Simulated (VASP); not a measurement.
A 71-atom supercell of AlN (wurtzite) holds Si on the Al site with a neighbouring N vacancy in charge state -1. It is relaxed twice, with the total moment held at 1 and at 3 μB. The numbers are results of PBE GGA, VASP's PBE PAW potentials (set 64) (plane waves; VASP 6.6.1), not measurements. Run with PREC = Normal, LREAL = Auto, ISYM = 0, NELECT = 285.0, EDIFF = 1E-5, 400 eV cut-off, 1×1×1 Γ-centred mesh, Gaussian smearing of 0.050 eV, potentials Al N Si.

The cell is charged, with a uniform compensating background. The supercell is sampled at Γ alone, which is coarse: total energies, pressure and levels can be off, energies of defects by several tenths of an eV.

**Question.** Which spin state lies lower, and by how much?

**Answer.** The state with 1 μB lies lower, by 0.44 eV.

The cell is a supercell with a defect, built from AlN (wurtzite).
